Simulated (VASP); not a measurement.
# Li3Zn (Fm-3m) in VASP: further runs, part 2 of 2

VASP 6.6.1.

### 4 Single point, PBEsol+D3(BJ)

This run uses another cell than the first one, of 12.72 Å³/atom.

INCAR reads:

```
  PREC = Accurate
  ENCUT = 750
  EDIFF = 1E-6
  ISMEAR = 1
  SIGMA = 0.05
  LREAL = F
  LASPH = T
  NELM = 120
  ALGO = Normal
  ISIF = 2
  LWAVE = F
  LCHARG = T
  GGA = PS
  IVDW = 12
  LELF = T
  LVHAR = T
  NBANDS = 18
  GGA_COMPAT = F
```

KPOINTS reads:

```
Automatic mesh
0
Gamma
  12 12 12
```

POSCAR reads:

```
Li3Zn
1.0
    0.0000000000      2.9410126799      2.9410126799
    2.9410126799      0.0000000000      2.9410126799
    2.9410126799      2.9410126799      0.0000000000
Zn Li
1 3
Direct
    0.0000000000      0.0000000000      0.0000000000
    0.5000000000      0.5000000000      0.5000000000
    0.2500000000      0.2500000000      0.2500000000
    0.7500000000      0.7500000000      0.7500000000
```

Potentials or basis: VASP PAW PBE potentials, release 64 (Zn, Li_sv).

Launch:

```
cat potpaw_PBE.64/Zn/POTCAR potpaw_PBE.64/Li_sv/POTCAR > POTCAR
mpirun -np 1 vasp_std > vasp.out
```

OUTCAR:

```text
PREC = Accurate
   ENCUT = 750
   EDIFF = 1E-6
   ISMEAR = 1
   LREAL = F
   LASPH = T
   NELM = 120
   ISIF = 2
   GGA = PS
   IVDW = 12
 IVDW          = 12

 ion  position               nearest neighbor table
   1  0.000  0.000  0.000-   4 2.55   4 2.55   4 2.55   3 2.55   4 2.55   3 2.55   3 2.55   3 2.55

   2  0.500  0.500  0.500-   3 2.55   3 2.55   3 2.55   3 2.55   4 2.55   4 2.55   4 2.55   4 2.55

   3  0.250  0.250  0.250-   1 2.55   1 2.55   1 2.55   1 2.55   2 2.55   2 2.55   2 2.55   2 2.55

   4  0.750  0.750  0.750-   2 2.55   2 2.55   2 2.55   1 2.55   2 2.55   1 2.55   1 2.55   1 2.55

  LATTYP: Found a face centered cubic cell.
 ALAT       =     5.8820253598

  Lattice vectors:

 A1 = (   0.0000000000,   2.9410126799,   2.9410126799)
 A2 = (   2.9410126799,   0.0000000000,   2.9410126799)
 A3 = (   2.9410126799,   2.9410126799,   0.0000000000)

Analysis of symmetry for initial positions (statically):
=====================================================================
 Subroutine PRICEL returns:
 Original cell was already a primitive cell.

 Routine SETGRP: Setting up the symmetry group for a
 face centered cubic supercell.

 Subroutine GETGRP returns: Found 48 space group operations
 (whereof 48 operations were pure point group operations)
 out of a pool of 48 trial point group operations.

The static configuration has the point symmetry O_h .

Analysis of symmetry for dynamics (positions and initial velocities):
=====================================================================
 Subroutine PRICEL returns:
 Original cell was already a primitive cell.

 Routine SETGRP: Setting up the symmetry group for a
 face centered cubic supercell.

[... 124 lines left out ...]
   EFERMI_NEDOS =   21; number of points for ismear=-14 and -15
   IALGO  =     38    algorithm
   IMIX   =      4    mixing-type and parameters
     AMIX     =   0.40;   BMIX     =  1.00
     AMIX_MAG =   1.60;   BMIX_MAG =  1.00
  volume/ion in A,a.u.               =      12.72        85.83
  Fermi-wavevector in a.u.,A,eV,Ry     =   1.218918  2.303420 20.214995  1.485760
  Thomas-Fermi vector in A             =   2.354188
   LORBIT       =      0    0 simple, 1 ext, 2 COOP (PROOUT), +10 PAW based schemes
   GGA     = PS    functional components
   LHFCALC =     F    Hartree Fock is set to
   AEXX    =    0.0000 exact exchange contribution
   IVDW    =    12    specifies the selected vdW correction
   LEPSILON=     F    determine dielectric tensor
   LRPA    =     F    only Hartree local field effects (RPA)
 non-spin polarized calculation
 Methfessel and Paxton  Order N= 1 SIGMA  =   0.05
  energy-cutoff  :      750.00
  volume of cell :       50.88
 maximum number of plane-waves:      2421
 NGX is ok and might be reduce to    40
   NGX = 19   NGY = 19   NGZ = 19

 number of electron      20.9999998 magnetization

 Free energy of the ion-electron system (eV)
  ---------------------------------------------------
  ext. energy  EPLUGINS =         0.00000000
  ---------------------------------------------------
  free energy    TOTEN  =        -7.50074311 eV

  energy without entropy =       -7.50060077  energy(sigma->0) =       -7.50069566

 E-fermi :   2.3075     XC(G=0):  -9.4311

 val. band max:        2.3054243057   @ k =  -0.3333   0.2500   0.0833
 cond. band min:       2.3559476075   @ k =   0.5000   0.2500   0.0000
 fundamental gap:      0.0505233018
 Fermi energy:         2.3074867223

 k-point     1 :       0.0000    0.0000    0.0000
  band No.  band energies     occupation
      1     -42.8443      2.00000
      2     -42.5081      2.00000
      3     -42.4861      2.00000
      4      -4.8352      2.00000
      5      -4.8352      2.00000
      6      -4.8352      2.00000
[... 481 lines left out ...]
      5      -4.7956      2.00000
      6      -4.7932      2.00000
[... 10 lines left out ...]
     17      12.0488      0.00000
     18      12.5569      0.00000

 [... further k-points ...]

------------------------ aborting loop because EDIFF is reached ----------------------------------------

 Edisp (eV)   -1.10947

 E8    (eV) :    -0.7133

  FORCE on cell =-STRESS in cart. coord.  units (eV):
  Direction    XX          YY          ZZ          XY          YZ          ZX
  --------------------------------------------------------------------------------------
  -------------------------------------------------------------------------------------
  Total       1.55122     1.55122     1.55122    -0.00000    -0.00000     0.00000
  in kB      48.84972    48.84972    48.84972    -0.00000    -0.00000     0.00000
  external pressure =       48.85 kB  Pullay stress =        0.00 kB

 VOLUME and BASIS-vectors are now :
 -----------------------------------------------------------------------------
  energy-cutoff  :      750.00
  volume of cell :       50.88
      direct lattice vectors                 reciprocal lattice vectors
     0.000000000  2.941012680  2.941012680    -0.170009468  0.170009468  0.170009468
     2.941012680  0.000000000  2.941012680     0.170009468 -0.170009468  0.170009468
     2.941012680  2.941012680  0.000000000     0.170009468  0.170009468 -0.170009468

 POSITION                                       TOTAL-FORCE (eV/Angst)
 -----------------------------------------------------------------------------------
      0.00000      0.00000      0.00000        -0.000000     -0.000000      0.000000
      2.94101      2.94101      2.94101        -0.000000     -0.000000      0.000000
      1.47051      1.47051      1.47051         0.000000      0.000000      0.000000
      4.41152      4.41152      4.41152        -0.000000     -0.000000     -0.000000
 -----------------------------------------------------------------------------------
    total drift:                               -0.000000      0.000000      0.000000

  FREE ENERGIE OF THE ION-ELECTRON SYSTEM (eV)
  ---------------------------------------------------
  free  energy   TOTEN  =        -8.6102166579 eV

  energy  without entropy=       -8.6100743191  energy(sigma->0) =       -8.61016921
```

stdout:

```text
POSCAR found type information on POSCAR ZnLi
 POSCAR found :  2 types and       4 ions
 scaLAPACK will be used
 -----------------------------------------------------------------------------
|                                                                             |
|                                                                             |
|     You enforced a specific xc type in the INCAR file but a different       |
|     I HOPE YOU KNOW WHAT YOU ARE DOING!                                     |
|                                                                             |
 -----------------------------------------------------------------------------

 LDA part: xc-table for (Slater+PW92), standard interpolation
 POSCAR, INCAR and KPOINTS ok, starting setup
 FFT: planning ... GRIDC
 FFT: planning ... GRID_SOFT
 FFT: planning ... GRID
 WAVECAR not read
 entering main loop
```

It took 75 s on 1 thread of AMD EPYC 9R45 (Zen 5), shared host; peak memory 0.28 GiB.

What came out:

```yaml
Free_energy: -8.6102 eV
Pressure: 4.9 GPa
Band_gap_on_the_k_mesh: zero (an odd number of electrons rules out a gap without spin polarisation)
Dispersion_energy_per_atom: -0.277 eV
```

Caveat: the cell stands under pressure; the PAW data sets were made with another functional, which shifts forces and pressure a little.

### 5 Single point, PBEsol+D3(BJ)

This run uses another cell than the first one, of 14.50 Å³/atom.

INCAR reads:

```
SYSTEM = Li3Zn
  PREC = Accurate
  ENCUT = 750
  EDIFF = 1E-6
  ISMEAR = 1
  SIGMA = 0.05
  LREAL = .False.
  LASPH = .True.
  NELM = 120
  ALGO = Normal
  ISIF = 2
  LWAVE = .False.
  LCHARG = .False.
  GGA = PS
  IVDW = 12
  NBANDS = 18
  GGA_COMPAT = .False.
```

KPOINTS reads:

```
regular mesh
0
Gamma
  12 12 12
  0 0 0
```

POSCAR reads:

```
Li3Zn
1.0
    0.0000000000      3.0725996780      3.0725996780
    3.0725996780      0.0000000000      3.0725996780
    3.0725996780      3.0725996780      0.0000000000
Zn Li
1 3
Direct
    0.0000000000      0.0000000000      0.0000000000
    0.5000000000      0.5000000000      0.5000000000
    0.2500000000      0.2500000000      0.2500000000
    0.7500000000      0.7500000000      0.7500000000
```

Launch:

```
cat potpaw_PBE.64/Zn/POTCAR potpaw_PBE.64/Li_sv/POTCAR > POTCAR
mpirun -np 1 vasp_std > vasp.out
```

Run time: 70 s. Hardware: 1 thread of AMD EPYC 9R45 (Zen 5), shared host; peak memory 0.28 GiB.

The run converged. Its results:

```yaml
Free_energy: -8.7139 eV
Pressure: -0.1 GPa
Band_gap_on_the_k_mesh: zero (an odd number of electrons rules out a gap without spin polarisation)
Dispersion_energy_per_atom: -0.243 eV
```

Levels at points of the mesh, in eV from the Fermi level:
```csv
k point,band 8,band 9,band 10,band 11,band 12,band 13
"(0.00, 0.00, 0.00)",-6.94,-6.00,3.42,3.42,3.42,4.36
"(0.50, 0.00, 0.00)",-6.93,-4.47,-2.40,2.36,2.36,3.33
"(0.50, 0.50, 0.00)",-6.92,-3.77,-1.70,-0.33,-0.33,2.73
```

Caveat: the PAW data sets were made with another functional, which shifts forces and pressure a little.

### 6 Relaxation of cell and atoms, PBEsol+D3(BJ)

This run uses another cell than the first one, of 15.93 Å³/atom.

INCAR reads:

```
SYSTEM = Li3Zn
ALGO = Normal
EDIFF = 1E-7
EDIFFG = -0.02
ENCUT = 750
GGA = PS
GGA_COMPAT = .False.
IBRION = 2
ISIF = 3
ISMEAR = 1
IVDW = 12
LASPH = .True.
LCHARG = .False.
LREAL = .False.
LWAVE = .False.
NELM = 120
NELMIN = 4
NSW = 80
PREC = Accurate
SIGMA = 0.05
```

KPOINTS reads:

```
k-points
0
Gamma
  12 12 12
  0 0 0
```

POSCAR reads:

```
Li3Zn
1.0
    0.0000000000      3.1700000000      3.1700000000
    3.1700000000      0.0000000000      3.1700000000
    3.1700000000      3.1700000000      0.0000000000
Zn Li
1 3
Direct
    0.0000000000      0.0000000000      0.0000000000
    0.5000000000      0.5000000000      0.5000000000
    0.2500000000      0.2500000000      0.2500000000
    0.7500000000      0.7500000000      0.7500000000
```

Potentials or basis: VASP PAW PBE potentials, release 64 (Zn, Li_sv).

Launch:

```
cat potpaw_PBE.64/Zn/POTCAR potpaw_PBE.64/Li_sv/POTCAR > POTCAR
mpirun -np 1 vasp_std > vasp.out
```

It took 3.5 min on 1 thread of AMD EPYC 9R45 (Zen 5), shared host; peak memory 0.3 GiB.

It converged, with:

| Item | Value |
| --- | --- |
| Free energy | -8.7179 eV |
| Relaxed volume | 14.50 Å³/atom |
| Relaxed cell | a = 4.345 Å, b = 4.345 Å, c = 4.345 Å, α = 60.00°, β = 60.00°, γ = 60.00° |
| Space group after relaxing (to 0.1 Å) | Fm-3m (No. 225) |
| Energy gained by relaxing | 11.2 meV/atom |
| Ionic steps | 4 |
| Pressure after relaxing | 0.0 GPa |
| Band gap on the k mesh | zero (an odd number of electrons rules out a gap without spin polarisation) |
| Dispersion energy per atom | -0.243 eV |

The path:
| step | energy change (eV) | largest force (eV/Å) | pressure (GPa) | volume (Å³) |
| --- | --- | --- | --- | --- |
| 1 | 0.0000 | 0.0000 | -2.37 | 63.71 |
| 2 | -0.0266 | 0.0000 | -1.59 | 61.57 |
| 3 | -0.0445 | 0.0000 | -0.25 | 58.53 |
| 4 | -0.0449 | 0.0000 | 0.01 | 58.02 |

Final structure:
```
CELL_PARAMETERS angstrom
0.00000 3.07266 3.07266
3.07266 0.00000 3.07266
3.07266 3.07266 0.00000
ATOMIC_POSITIONS crystal
Zn 0.00000 0.00000 0.00000
Li 0.50000 0.50000 0.50000
Li 0.25000 0.25000 0.25000
Li 0.75000 0.75000 0.75000
```

Levels at points of the mesh, in eV from the Fermi level:
```tsv
k point	band 8	band 9	band 10	band 11	band 12	band 13
(0.00, 0.00, 0.00)	-6.94	-6.00	3.42	3.42	3.42	4.36
(0.50, 0.00, 0.00)	-6.93	-4.47	-2.40	2.36	2.36	3.34
(0.50, 0.50, 0.00)	-6.92	-3.77	-1.70	-0.33	-0.33	2.73
```

Caveat: the PAW data sets were made with another functional, which shifts forces and pressure a little.

### 7 Relaxation of cell and atoms, PBEsol+D3(BJ), target pressure 5 GPa, at which the enthalpy is minimised

This run uses another cell than the first one, of 15.93 Å³/atom.

INCAR reads:

```
SYSTEM = Li3Zn
PREC = Accurate ; ENCUT = 750
EDIFF = 1E-7 ; ISMEAR = 1
SIGMA = 0.05 ; LREAL = .False.
LASPH = .True. ; NELM = 120
ALGO = Normal ; ISIF = 3
LWAVE = .False. ; LCHARG = .False.
GGA = PS ; IVDW = 12
IBRION = 2 ; NSW = 80
EDIFFG = -0.02 ; PSTRESS = 50.0
GGA_COMPAT = .False. ; NELMIN = 4
```

KPOINTS reads:

```
Automatic mesh
0
Gamma
  12 12 12
  0 0 0
```

POSCAR is that of step 6.

Launch:

```
cat potpaw_PBE.64/Zn/POTCAR potpaw_PBE.64/Li_sv/POTCAR > POTCAR
mpirun -np 1 vasp_std > vasp.out
```

Wall time 4 min (1 thread of AMD EPYC 9R45 (Zen 5), shared host); peak memory 0.3 GiB.

Results (log left out):

| Property | Result |
| --- | --- |
| Free energy | -8.6135 eV |
| Relaxed volume | 12.69 Å³/atom |
| Relaxed cell | a = 4.156 Å, b = 4.156 Å, c = 4.156 Å, α = 60.00°, β = 60.00°, γ = 60.00° |
| Space group after relaxing (to 0.1 Å) | Fm-3m (No. 225) |
| Energy change on relaxing (the run minimises the enthalpy) | +14.9 meV/atom |
| Ionic steps | 4 |
| Pressure after relaxing | 5.1 GPa |
| Band gap on the k mesh | zero (an odd number of electrons rules out a gap without spin polarisation) |
| Dispersion energy per atom | -0.278 eV |

The path:
```csv
step,energy change (eV),largest force (eV/Å),pressure (GPa),volume (Å³)
1,0.0000,0.0000,-2.37,63.71
2,-0.0437,0.0000,0.45,57.19
3,0.0240,0.0000,3.99,52.03
4,0.0595,0.0000,5.12,50.78
```

Final structure:
```cif
data_structure
_symmetry_space_group_name_H-M 'P 1'
_symmetry_Int_Tables_number 1
_cell_length_a 4.1564
_cell_length_b 4.1564
_cell_length_c 4.1564
_cell_angle_alpha 60.000
_cell_angle_beta 60.000
_cell_angle_gamma 60.000
_cell_volume 50.78
loop_
_atom_site_label
_atom_site_type_symbol
_atom_site_fract_x
_atom_site_fract_y
_atom_site_fract_z
_atom_site_occupancy
Zn1 Zn 0.00000 0.00000 0.00000 1
Li1 Li 0.50000 0.50000 0.50000 1
Li2 Li 0.25000 0.25000 0.25000 1
Li3 Li 0.75000 0.75000 0.75000 1
```

Levels at points of the mesh, in eV from the Fermi level:
```
           k point  band 7  band 8  band 9  band 10  band 11  band 12  band 13  band 14
(0.00, 0.00, 0.00)   -7.05   -7.05   -6.30     3.75     3.75     3.75     4.72     4.72
(0.50, 0.00, 0.00)   -7.03   -7.03   -4.67    -2.52     2.56     2.56     3.60     3.60
(0.50, 0.50, 0.00)   -7.03   -7.01   -3.89    -1.77    -0.42    -0.42     3.28     5.50
```

Caveat: the cell is relaxed towards a set pressure, so the run minimises the enthalpy, not the energy; the volume moved by over 15 % at a fixed basis, so the end points are rough; the PAW data sets were made with another functional, which shifts forces and pressure a little.

### 8 Summary

| task | cell | gap on the mesh (eV) | pressure (GPa) |
| --- | --- | --- | --- |
| single point | a = 3.868 Å, angles 60.0°, 4 atoms | none | 19.9 |
| single point | a = 4.035 Å, angles 60.0°, 4 atoms | none | 10.0 |
| single point | a = 4.159 Å, angles 60.0°, 4 atoms | none | 4.9 |
| single point | a = 4.345 Å, angles 60.0°, 4 atoms | none | -0.1 |
| relaxation of cell and atoms | relaxed from a = 4.483 Å, angles 60.0°, 4 atoms | none | 0.0 |
| relaxation of cell and atoms | relaxed to 5 GPa from a = 4.483 Å, angles 60.0°, 4 atoms | none | 5.1 |

Alike in all rows: level PBEsol+D3(BJ); potentials or basis VASP PAW PBE potentials, release 64 (Zn, Li_sv); no spin polarisation; k mesh 12 × 12 × 12; cutoff (eV) 750; smearing methfessel-paxton 0.05 eV.

Caveats: the PAW data sets were made with another functional, which shifts forces and pressure a little; the cell stands under pressure (at least some runs); the cell is relaxed towards a set pressure, so the run minimises the enthalpy, not the energy (at least some runs); the volume moved by over 15 % at a fixed basis, so the end points are rough (at least some runs).

Total energies depend on the potentials used, so only differences within one code and one set of settings carry meaning.

The gap in the log of VASP goes by the Fermi energy; the results here count the filled bands.